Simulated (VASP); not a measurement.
Computed with PBE GGA, VASP's PBE PAW potentials (set 64) (plane waves; VASP).

A VASP calculation is set up with these files.

**INCAR**
```
LMAXMIX  =  4   ! l cut-off of mixed one-centre charges
LCHARG  =  .False.
NELM  =  100
GGA  =  PE   ! PBE
LREAL  =  .False.   ! projection in real space or not
EDIFF  =  1E-6   ! SCF stop (eV)
ISMEAR  =  0   ! Gaussian
ENCUT  =  400
ALGO  =  Normal
ICHARG  =  11   ! fixed density
SYSTEM  =  Ga4As3Sb
PREC  =  Accurate
LASPH  =  .True.   ! aspherical one-centre terms
SIGMA  =  0.05
LWAVE  =  .False.
```

File KPOINTS:
```
k-points along high-symmetry lines
15
Line-mode
Reciprocal
  0.000000   0.000000   0.000000 ! GAMMA
  0.000000   0.500000   0.000000 ! X

  0.000000   0.500000   0.000000 ! X
  0.500000   0.500000   0.000000 ! M

  0.500000   0.500000   0.000000 ! M
  0.000000   0.000000   0.000000 ! GAMMA

  0.000000   0.000000   0.000000 ! GAMMA
  0.500000   0.500000   0.500000 ! R

  0.500000   0.500000   0.500000 ! R
  0.000000   0.500000   0.000000 ! X

  0.500000   0.500000   0.500000 ! R
  0.500000   0.500000   0.000000 ! M
```

File POSCAR:
```
Ga4As3Sb
1
    5.8646951340     0.0000000000     0.0000000000
   -0.0000000000     5.8646951340     0.0000000000
    0.0000000000    -0.0000000000     5.8646951340
Ga Sb As
4 1 3
Direct
  0.9918268338   0.9918268338   0.9918268338
  0.5081731662   0.5081731662   0.9918268338
  0.5081731662   0.9918268338   0.5081731662
  0.9918268338   0.5081731662   0.5081731662
  0.2500000000   0.2500000000   0.2500000000
  0.7500000000   0.7500000000   0.2500000000
  0.7500000000   0.2500000000   0.7500000000
  0.2500000000   0.7500000000   0.7500000000
```

POTCAR, in this order: Ga_d Sb As (PBE.64 set). Program: vasp_std. Read from the step before: CHGCAR.

The run wrote:

File OSZICAR:
```
       N       E                     dE             d eps       ncg     rms          rms(c)
DAV:   1     0.550706154199E+03    0.55071E+03   -0.28871E+04  8090   0.196E+03
DAV:   2     0.538210984478E+02   -0.49689E+03   -0.48528E+03  8403   0.507E+02
DAV:   3    -0.250611777097E+02   -0.78882E+02   -0.76127E+02  8899   0.153E+02
DAV:   4    -0.299846904549E+02   -0.49235E+01   -0.48020E+01  9430   0.375E+01
DAV:   5    -0.301376199480E+02   -0.15293E+00   -0.15173E+00  9277   0.635E+00
DAV:   6    -0.301447450235E+02   -0.71251E-02   -0.71055E-02 11663   0.135E+00
DAV:   7    -0.301448557065E+02   -0.11068E-03   -0.11060E-03  9975   0.140E-01
DAV:   8    -0.301448578431E+02   -0.21366E-05   -0.21367E-05 10717   0.244E-02
DAV:   9    -0.301448578899E+02   -0.46752E-07   -0.46895E-07  6132   0.317E-03
   1 F= -.30144858E+02 E0= -.30143200E+02  d E =-.331557E-02
```

**OUTCAR**
```
 val. band max:        3.8152900073   @ k =   0.0000   0.0000   0.0000

 cond. band min:       3.9982180605   @ k =   0.0000   0.0357   0.0000



 k-point     1 :       0.0000    0.0000    0.0000
  band No.  band energies     occupation
      1     -11.1002      2.00000
      2     -11.1002      2.00000
      3     -11.0876      2.00000
      4     -11.0203      2.00000
      5     -11.0203      2.00000
      6     -11.0203      2.00000
      7     -10.9900      2.00000
      8     -10.9900      2.00000
      9     -10.9900      2.00000
     10     -10.9807      2.00000
     11     -10.9807      2.00000
     12     -10.9807      2.00000
     13     -10.9765      2.00000
     14     -10.9765      2.00000
     15     -10.9765      2.00000
     16     -10.9604      2.00000
     17     -10.9604      2.00000
     18     -10.9510      2.00000
     19     -10.9510      2.00000
     20     -10.9510      2.00000
     21      -8.3763      2.00000
     22      -6.4206      2.00000
     23      -6.4206      2.00000
     24      -5.1538      2.00000
     25      -2.8265      2.00000
     26      -2.8265      2.00000
     27      -2.8265      2.00000
     28       1.2117      2.00000
     29       1.2117      2.00000
     30       1.2117      2.00000
     31       1.3384      2.00000
     32       1.3384      2.00000
     33       1.3384      2.00000
     34       3.6285      2.00000
     35       3.8153      1.51825
     36       3.8153      1.51825
     37       3.8153      1.51825
     38       5.2346      0.00000
     39       5.2346      0.00000
     40       5.2346      0.00000
     41       5.3153      0.00000
     42       5.3153      0.00000
     43       5.3596      0.00000

 k-point     2 :       0.0000    0.0357    0.0000
  band No.  band energies     occupation
      1     -11.1001      2.00000
      2     -11.1000      2.00000
      3     -11.0875      2.00000
      4     -11.0206      2.00000
      5     -11.0202      2.00000
      6     -11.0202      2.00000
...
```

The density is held fixed in this step, so its total energy and stress have no physical meaning. The band edges printed at the top don't enclose a gap: the threefold level at Γ (bands 35 to 37) is only partly filled, so PBE makes this cell a zero-gap metal. That is PBE's underestimated gap at work, as GaAs and GaSb are both semiconductors. Unless said otherwise, spin-orbit coupling is left out, though it shifts the bands of the heavy elements here.

The structure was generated: Ga4As3Sb was put into an ordered model structure (P-43m), which need not be its known phase. It was relaxed first, which changed the volume by +5 %.
